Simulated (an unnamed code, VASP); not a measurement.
## SiSeS in VASP and in the unnamed code

```xyz
3
Lattice="3.3749 0.0000 0.0000 -1.6875 2.9228 0.0000 0.0000 0.0000 32.0000" Properties=species:S:1:pos:R:3 pbc="T T T"
Si    0.0000    0.0000   16.0512
S     0.0000    1.9485   17.3546
Se    1.6875    0.9743   14.5942
```

The cell was built by a generator and needn't be a form met in nature.

Alike in both runs: functional PBE; dispersion D3(BJ); k mesh 9 × 9 × 1; occupations gaussian, width 0.02 eV; no spin polarisation.

The unnamed code relaxed the structure, and its values are those at the end. VASP's run is a single point on that final structure, the one shown.

|  | VASP | unnamed code |
| --- | --- | --- |
| version | VASP 6.6.1 | unnamed code |
| potentials or method | VASP PAW PBE potentials, release 64 (Si, S, Se) | scalar-relativistic, plane waves, PAW |
| plane-wave cutoff (eV) | 520 | 420 |
| valence electrons in the cell | 16 | 26 |

|  | VASP | unnamed code | unnamed code less VASP |
| --- | --- | --- | --- |
| gap on the k mesh at the Fermi level (eV) | 0.72 | 0.73 | +0.004 |
| least direct gap on the mesh (eV) | 1.48 | 1.48 | +0.003 |
| rms of the force components (eV/Å) | 0.015 | 0.000 | -0.0142 |

The functional is the same, so the differences come from potentials, cutoffs and numerics. The two sets of potentials don't hold the same shells in valence.

As with any semilocal functional, this PBE gap is likely too small.
